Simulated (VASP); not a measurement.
Method: PBEsol GGA, VASP's PBE PAW potentials (set 64) (plane waves; VASP 6.6.1).

The input files of a VASP run:

### KPOINTS
```
Automatic mesh
0
Gamma
5 5 5
0 0 0
```

### INCAR
```
! general
SYSTEM  = TiPbO3
PREC    = Accurate
ENCUT   = 520
LREAL   = .False.
LASPH   = .True.

! electronic loop
EDIFF   = 1E-6
NELM    = 100
ALGO    = Normal
LMAXMIX = 4

! smearing
ISMEAR  = 0
SIGMA   = 0.05

! functional
GGA     = PS

! ions
IBRION  = 2
NSW     = 60
ISIF    = 3
EDIFFG  = -0.02

! output
LWAVE   = .False.
LCHARG  = .False.
```

File POSCAR:
```
TiPbO3
1
    3.8811669972     0.0000000000     0.0000000000
    0.0000000000     3.8811669972     0.0000000000
    0.0000000000    -0.0000000000     4.1598469450
Pb Ti O
1 1 3
Direct
  1.0000000000   0.0000000000   0.0003843104
  0.5000000000   0.5000000000   0.5376327227
  0.5000000000   0.5000000000   0.1100966214
  0.5000000000   0.0000000000   0.6165431728
  0.0000000000   0.5000000000   0.6165431728
```

POTCAR, in this order: Pb_d Ti_sv O (PBE.64 set). Program: vasp_std.

Output

File OSZICAR:
```
       N       E                     dE             d eps       ncg     rms          rms(c)
DAV:   1     0.591547071563E+03    0.59155E+03   -0.22895E+04   936   0.209E+03
DAV:   2     0.488463822367E+02   -0.54270E+03   -0.53270E+03   978   0.566E+02
DAV:   3    -0.440061356045E+02   -0.92853E+02   -0.89853E+02  1406   0.221E+02
DAV:   4    -0.490888380443E+02   -0.50827E+01   -0.50747E+01  1406   0.488E+01
DAV:   5    -0.493271930067E+02   -0.23835E+00   -0.23826E+00  1424   0.868E+00    0.245E+01
DAV:   6    -0.402400319280E+02    0.90872E+01   -0.71684E+01  1520   0.754E+01    0.102E+01
DAV:   7    -0.400067124377E+02    0.23332E+00   -0.16245E+01  1292   0.296E+01    0.728E+00
DAV:   8    -0.398305929797E+02    0.17612E+00   -0.10210E+00  1130   0.978E+00    0.331E+00
DAV:   9    -0.398396858911E+02   -0.90929E-02   -0.42056E-01  1428   0.534E+00    0.132E+00
DAV:  10    -0.398244754825E+02    0.15210E-01   -0.18496E-01  1364   0.370E+00    0.440E-01
DAV:  11    -0.398242279934E+02    0.24749E-03   -0.12464E-02  1454   0.101E+00    0.307E-01
DAV:  12    -0.398228564545E+02    0.13715E-02   -0.10708E-02  1238   0.670E-01    0.529E-02
DAV:  13    -0.398228792912E+02   -0.22837E-04   -0.86052E-04  1196   0.239E-01    0.344E-02
DAV:  14    -0.398228560497E+02    0.23242E-04   -0.17874E-04  1494   0.146E-01    0.139E-02
DAV:  15    -0.398228561096E+02   -0.59930E-07   -0.27832E-05  1248   0.398E-02    0.452E-03
DAV:  16    -0.398228563934E+02   -0.28382E-06   -0.85277E-06  1146   0.313E-02
   1 F= -.39822856E+02 E0= -.39822856E+02  d E =-.398229E+02
```

OUTCAR:
```
------------------------ aborting loop because EDIFF is reached ----------------------------------------
  FORCE on cell =-STRESS in cart. coord.  units (eV):
  Direction    XX          YY          ZZ          XY          YZ          ZX
  --------------------------------------------------------------------------------------
  Total        0.0097503      0.0097503      0.0831333      0.0000000      0.0000000      0.0000000
  in kB        0.2493021      0.2493021      2.1256099      0.0000000      0.0000000      0.0000000
  external PRESSURE =       0.8747380 kB  Pullay stress =       0.0000000 kB
  volume of cell :       62.66
      direct lattice vectors                 reciprocal lattice vectors
     3.881166997  0.000000000  0.000000000     0.257654463  0.000000000  0.000000000
     0.000000000  3.881166997  0.000000000     0.000000000  0.257654463  0.000000000
     0.000000000  0.000000000  4.159846945     0.000000000  0.000000000  0.240393460
 POSITION                                       TOTAL-FORCE (eV/Angst)
 -----------------------------------------------------------------------------------
      0.00000      0.00000      0.00160        -0.000000     -0.000000      0.004860
      1.94058      1.94058      2.23647         0.000000      0.000000     -0.001543
      1.94058      1.94058      0.45799        -0.000000     -0.000000     -0.012851
      1.94058      0.00000      2.56473        -0.000000     -0.000000      0.004767
      0.00000      1.94058      2.56473        -0.000000     -0.000000      0.004767
 -----------------------------------------------------------------------------------
    total drift:                                0.000000      0.000000      0.000611
  FREE ENERGIE OF THE ION-ELECTRON SYSTEM (eV)
  ---------------------------------------------------
  free  energy   TOTEN  =       -39.8228563934 eV

  energy  without entropy=      -39.8228563934  energy(sigma->0) =      -39.82285639

 reached required accuracy - stopping structural energy minimisation
```
(Selected blocks of OUTCAR.)

The structure comes from a measured TiPbO3 entry (P4mm) of the Crystallography Open Database, whose conditions weren't checked. It was relaxed first. The start is the result of an earlier pass.
